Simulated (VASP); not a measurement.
Computed with LDA (Ceperley-Alder, Perdew-Zunger), VASP's LDA PAW potentials (set 64) (plane waves; VASP).

A VASP calculation is set up with these files.

**KPOINTS**
```
Regular mesh
0
Gamma
 16 16 16
```

POSCAR:
```
TiN
1
    0.0000000000     2.0114852708     2.0114852708
    2.0114852708     0.0000000000     2.0114852708
    2.0114852708     2.0114852708    -0.0000000000
Ti N
1 1
Direct
  1.0000000000   0.0000000000   1.0000000000
  0.5000000000   0.5000000000   0.5000000000
```

### INCAR
```
LASPH=T
ISIF=3
NELM=100   # most electronic steps
SYSTEM=TiN
PREC=Accurate
LREAL=F   # projection in real space or not
ENCUT=620   # plane-wave cut-off (eV)
EDIFFG=-0.02   # ionic stop
ALGO=Normal   # blocked Davidson
SIGMA=0.1
LCHARG=F
LMAXMIX=4   # l cut-off of mixed one-centre charges
EDIFF=1E-6
LWAVE=F
ISMEAR=1
PSTRESS=450   # kbar
NSW=40
IBRION=2   # conjugate gradients
```

POTCAR, in this order: Ti_sv N (LDA.64 set). Program: vasp_std.

Output

OUTCAR:
```
 ion  position               nearest neighbor table
   1  0.000  0.000  0.000-   2 2.01   2 2.01   2 2.01   2 2.01   2 2.01   2 2.01
   2  0.500  0.500  0.500-   1 2.01   1 2.01   1 2.01   1 2.01   1 2.01   1 2.01
  LATTYP: Found a face centered cubic cell.
 ALAT       =     4.0229705416
 Subroutine PRICEL returns:
 Original cell was already a primitive cell.
 Subroutine GETGRP returns: Found 48 space group operations
The static configuration has the point symmetry O_h .
The dynamic configuration has the point symmetry O_h .
 Subroutine INISYM returns: Found 48 space group operations
 Subroutine IBZKPT returns following result:
 Found    145 irreducible k-points:

 Following reciprocal coordinates:
            Coordinates               Weight
  0.000000  0.000000  0.000000      1.000000
  0.062500  0.000000  0.000000      8.000000
  0.125000  0.000000  0.000000      8.000000
  0.187500  0.000000  0.000000      8.000000
  0.250000  0.000000  0.000000      8.000000
  0.312500  0.000000  0.000000      8.000000
  0.375000  0.000000  0.000000      8.000000
  0.437500  0.000000  0.000000      8.000000
  0.500000  0.000000  0.000000      4.000000
...
```

File OSZICAR:
```
       N       E                     dE             d eps       ncg     rms          rms(c)
DAV:   1     0.154003335415E+03    0.15400E+03   -0.10074E+04  3480   0.195E+03
DAV:   2    -0.136315320317E+02   -0.16763E+03   -0.16037E+03  3660   0.452E+02
DAV:   3    -0.257343874257E+02   -0.12103E+02   -0.11792E+02  4192   0.119E+02
DAV:   4    -0.263417540612E+02   -0.60737E+00   -0.60656E+00  4864   0.246E+01
DAV:   5    -0.263567807582E+02   -0.15027E-01   -0.15026E-01  4428   0.335E+00    0.228E+01
DAV:   6    -0.216302681724E+02    0.47265E+01   -0.27876E+01  4048   0.753E+01    0.771E+00
DAV:   7    -0.214366444493E+02    0.19362E+00   -0.24971E+00  3848   0.222E+01    0.656E+00
DAV:   8    -0.214634012346E+02   -0.26757E-01   -0.57459E-01  4008   0.107E+01    0.362E+00
DAV:   9    -0.214260505484E+02    0.37351E-01   -0.98985E-02  3868   0.517E+00    0.103E+00
DAV:  10    -0.214248885204E+02    0.11620E-02   -0.43354E-02  3704   0.338E+00    0.615E-01
DAV:  11    -0.214234223930E+02    0.14661E-02   -0.67718E-03  3636   0.130E+00    0.106E-01
DAV:  12    -0.214233698774E+02    0.52516E-04   -0.46823E-04  4920   0.371E-01    0.228E-02
DAV:  13    -0.214233675981E+02    0.22793E-05   -0.56953E-05  4120   0.114E-01    0.839E-03
DAV:  14    -0.214233674540E+02    0.14412E-06   -0.20988E-06  3252   0.214E-02
   1 F= -.16851617E+02 E0= -.16851124E+02  d E =-.168516E+02
```

**OUTCAR**
```
------------------------ aborting loop because EDIFF is reached ----------------------------------------
  FORCE on cell =-STRESS in cart. coord.  units (eV):
  Direction    XX          YY          ZZ          XY          YZ          ZX
  --------------------------------------------------------------------------------------
  Total        4.5629563      4.5629563      4.5629563     -0.0000000      0.0000000      0.0000000
  in kB      449.1344058    449.1344058    449.1344058     -0.0000000      0.0000000      0.0000000
  external PRESSURE =      -0.8655942 kB  Pullay stress =     450.0000000 kB
  volume of cell :       16.28
      direct lattice vectors                 reciprocal lattice vectors
     0.000000000  2.011485271  2.011485271    -0.248572539  0.248572539  0.248572539
     2.011485271  0.000000000  2.011485271     0.248572539 -0.248572539  0.248572539
     2.011485271  2.011485271  0.000000000     0.248572539  0.248572539 -0.248572539
 POSITION                                       TOTAL-FORCE (eV/Angst)
 -----------------------------------------------------------------------------------
      0.00000      0.00000      0.00000        -0.000000      0.000000      0.000000
      2.01149      2.01149      2.01149         0.000000     -0.000000     -0.000000
 -----------------------------------------------------------------------------------
    total drift:                                0.000000     -0.000000     -0.000000
  FREE ENERGIE OF THE ION-ELECTRON SYSTEM (eV)
  ---------------------------------------------------
  free  energy   TOTEN  =       -21.4233674540 eV

  energy  without entropy=      -21.4218888992  energy(sigma->0) =      -21.42287460
  enthalpy is  TOTEN    =       -16.8516172033 eV   P V=        4.5717502506

 reached required accuracy - stopping structural energy minimisation
```
(Selected blocks of OUTCAR.)

File OUTCAR:
```
 val. band max:       13.4677511507   @ k =   0.1250   0.0625   0.0000

 cond. band min:      13.4744561000   @ k =  -0.1875   0.1875   0.0625


 Fermi energy:        13.4723037895

 k-point     1 :       0.0000    0.0000    0.0000
  band No.  band energies     occupation
      1     -43.4849      2.00000
      2     -19.6719      2.00000
      3     -19.6719      2.00000
      4     -19.6719      2.00000
      5      -4.3101      2.00000
      6      11.2724      2.00000
      7      11.2724      2.00000
      8      11.2724      2.00000
      9      12.6526      2.00000
     10      12.6526      2.00000
     11      12.6526      2.00000
     12      14.1741     -0.00000

 k-point     2 :       0.0625    0.0000    0.0000
  band No.  band energies     occupation
      1     -43.4772      2.00000
      2     -19.7208      2.00000
      3     -19.6754      2.00000
      4     -19.6754      2.00000
      5      -4.2074      2.00000
      6      10.7400      2.00000
      7      10.8422      2.00000
      8      10.8422      2.00000
      9      12.8036      2.00000
     10      12.8036      2.00000
     11      12.9705      2.00000
     12      14.6157     -0.00000

 k-point     3 :       0.1250    0.0000    0.0000
  band No.  band energies     occupation
      1     -43.4552      2.00000
      2     -19.8580      2.00000
      3     -19.6854      2.00000
      4     -19.6854      2.00000
      5      -3.9105      2.00000
      6       9.7011      2.00000
      7      10.0298      2.00000
      8      10.0298      2.00000
      9      13.1076      2.00000
     10      13.1076      2.00000
     11      13.4461      1.42685
     12      15.5973      0.00000

 k-point     4 :       0.1875    0.0000    0.0000
  band No.  band energies     occupation
      1     -43.4222      2.00000
      2     -20.0582      2.00000
      3     -19.7002      2.00000
      4     -19.7002      2.00000
      5      -3.4516      2.00000
      6       8.5233      2.00000
...
```

The compound is TiN in the rock salt structure. It was relaxed first under an external pressure of 45 GPa. The electron count is odd and the run is not spin-polarised, which forces a metal.
